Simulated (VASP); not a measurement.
OSZICAR of a VASP run on Sr (fcc):

**OSZICAR**
```
       N       E                     dE             d eps       ncg     rms          rms(c)
DAV:   1     0.394912475129E+02    0.39491E+02   -0.48145E+03   360   0.964E+02
DAV:   2    -0.172536761396E+00   -0.39664E+02   -0.38922E+02   392   0.162E+02
DAV:   3    -0.178474133690E+01   -0.16122E+01   -0.16098E+01   532   0.290E+01
DAV:   4    -0.184663691799E+01   -0.61896E-01   -0.61746E-01   554   0.530E+00
DAV:   5    -0.184737667354E+01   -0.73976E-03   -0.73971E-03   535   0.427E-01    0.119E+01
DAV:   6    -0.184393374454E+01    0.34429E-02   -0.58143E-03   483   0.105E+00    0.672E+00
DAV:   7    -0.184172640421E+01    0.22073E-02   -0.11049E-02   495   0.138E+00    0.250E-01
DAV:   8    -0.184172409407E+01    0.23101E-05   -0.12307E-03   511   0.218E-01    0.900E-02
DAV:   9    -0.184174148474E+01   -0.17391E-04   -0.33193E-05   519   0.484E-02    0.349E-02
DAV:  10    -0.184174878632E+01   -0.73016E-05   -0.63153E-06   462   0.269E-02    0.119E-02
DAV:  11    -0.184174832890E+01    0.45741E-06   -0.28368E-07   217   0.531E-03
   1 F= -.18417483E+01 E0= -.18405044E+01  d E =-.184175E+01
       N       E                     dE             d eps       ncg     rms          rms(c)
DAV:   1    -0.184250232225E+01   -0.75354E-03   -0.17526E-02   458   0.109E+00    0.227E-01
DAV:   2    -0.184191695252E+01    0.58537E-03   -0.13085E-03   392   0.349E-01    0.773E-02
DAV:   3    -0.184174703343E+01    0.16992E-03   -0.94038E-04   534   0.191E-01    0.786E-02
DAV:   4    -0.184177742047E+01   -0.30387E-04   -0.15602E-05   432   0.376E-02    0.373E-02
DAV:   5    -0.184179517492E+01   -0.17754E-04   -0.82536E-05   494   0.546E-02    0.895E-03
DAV:   6    -0.184179489978E+01    0.27514E-06   -0.56373E-07   280   0.538E-03
   2 F= -.18417949E+01 E0= -.18405887E+01  d E =-.465709E-04
```

Problem. Which electronic solver shows in the log?

Solution. It is blocked Davidson (ALGO = Normal, or the opening steps of other solvers). The INCAR had ALGO = Normal.

Problem. Can the final energy be trusted as converged?

Solution. Only as far as the electronic and ionic loops go: both met their thresholds. The log can't show convergence with the k-mesh (here 7×7×7, with Gaussian smearing of 0.05 eV), which a metal like Sr needs tested separately. The run stopped with EDIFF = 1E-6, NELM = 100, NSW = 60 and EDIFFG = -0.01 after 2 ionic steps (PBEsol GGA, plane waves, VASP's PBE PAW potentials (set 64)).

The crystal is elemental Sr in the fcc structure. This run relaxes it. Symmetry was kept, so distortions that lower it aren't found. The start is the result of an earlier pass.
